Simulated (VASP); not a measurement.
YHg2: density of states with RPBE

Slab: YHg2, a slab with vacuum.

```
Y Hg
1.0
     4.86468    0.00000    0.00000
    -2.50421    4.26220    0.00000
     0.00000    0.00000   15.64270
Y Hg
1 2
Cartesian
  4.8361 0.0002 0.9466
  -0.0276 2.8442 2.7432
  2.2601 1.4841 2.7194
```

The cell was built by a generator and needn't be a form met in nature.

```yaml
Program: VASP 6.6.1
Task: density of states
Functional: RPBE
Potentials_or_basis: VASP PAW PBE potentials, release 64 (Y_sv, Hg)
Cutoff: 520 eV
k_mesh: 4 × 4 × 1, shifted
Occupations: fermi-dirac, width 0.1 eV
Spin: no spin polarisation
Dipole_correction: no
k_mesh_for_the_DOS: 6 × 6 × 1
Occupations_for_the_DOS: gaussian
Further_INCAR_settings: ALGO = Fast; EDIFF = 1e-07; NBANDS = 24
```

```yaml
Valence_electrons_inside_the_program's_atomic_spheres: Y 9.03; Hg 10.53
```

Levels at points of the mesh, in eV from the Fermi level:
| k point | band 14 | band 15 | band 16 | band 17 | band 18 | band 19 | band 20 | band 21 | band 22 | band 23 |
| --- | --- | --- | --- | --- | --- | --- | --- | --- | --- | --- |
| (0.00, 0.00, 0.00) | -6.57 | -6.50 | -1.78 | 0.13 | 0.20 | 0.34 | 1.15 | 1.24 | 1.56 | 2.03 |
| (0.50, 0.00, 0.00) | -6.38 | -4.85 | -3.87 | -0.29 | 0.11 | 0.18 | 0.78 | 1.30 | 1.60 | 1.65 |
| (0.00, 0.50, 0.00) | -6.30 | -4.88 | -3.98 | -0.19 | 0.10 | 0.16 | 0.78 | 1.28 | 1.59 | 1.64 |
| (0.50, 0.50, 0.00) | -6.08 | -4.58 | -4.50 | -0.23 | 0.09 | 0.14 | 0.79 | 1.47 | 1.56 | 1.66 |

States per cell in windows of 1 eV (zero at the Fermi level; states under -8 eV left out):
| from (eV) | total | Hg2_d | Hg3_d | Y1_d | Hg2_s | Hg3_s | Y1_p |
| --- | --- | --- | --- | --- | --- | --- | --- |
| -8.0 | 7.57 | 3.29 | 3.44 | 0.02 | 0.04 | 0.04 | 0.02 |
| -7.0 | 9.79 | 4.40 | 4.24 | 0.02 | 0.13 | 0.14 | 0.02 |
| -6.0 | 1.46 | 0.29 | 0.29 | 0.01 | 0.19 | 0.19 | 0.02 |
| -5.0 | 0.54 | 0.05 | 0.05 | 0.01 | 0.10 | 0.10 | 0.01 |
| -4.0 | 0.79 | 0.04 | 0.04 | 0.04 | 0.13 | 0.13 | 0.02 |
| -3.0 | 0.59 | 0.03 | 0.03 | 0.05 | 0.09 | 0.09 | 0.01 |
| -2.0 | 1.03 | 0.02 | 0.02 | 0.08 | 0.04 | 0.04 | 0.02 |
| -1.0 | 2.36 | 0.03 | 0.03 | 0.43 | 0.04 | 0.04 | 0.10 |
| 0.0 | 4.01 | 0.04 | 0.04 | 1.66 | 0.01 | 0.01 | 0.11 |
| 1.0 | 6.22 | 0.06 | 0.06 | 3.30 | 0.12 | 0.11 | 0.12 |
| 2.0 | 2.43 | 0.02 | 0.02 | 0.74 | 0.03 | 0.03 | 0.24 |
| 3.0 | 0.41 | 0.00 | 0.00 | 0.01 | 0.00 | 0.00 | 0.01 |
| 4.0 | 0.00 | 0.00 | 0.00 | 0.00 | 0.00 | 0.00 | 0.00 |

Run time: 4 min on 1 thread of Intel(R) Xeon(R) 6975P-C (Granite Rapids) (shared host), peak memory 0.48 GiB.

Caveat: the k mesh is coarse (spacing up to 0.37 Å⁻¹), so the values aren't converged. Spin-orbit coupling is left out, which matters for the levels of Hg.
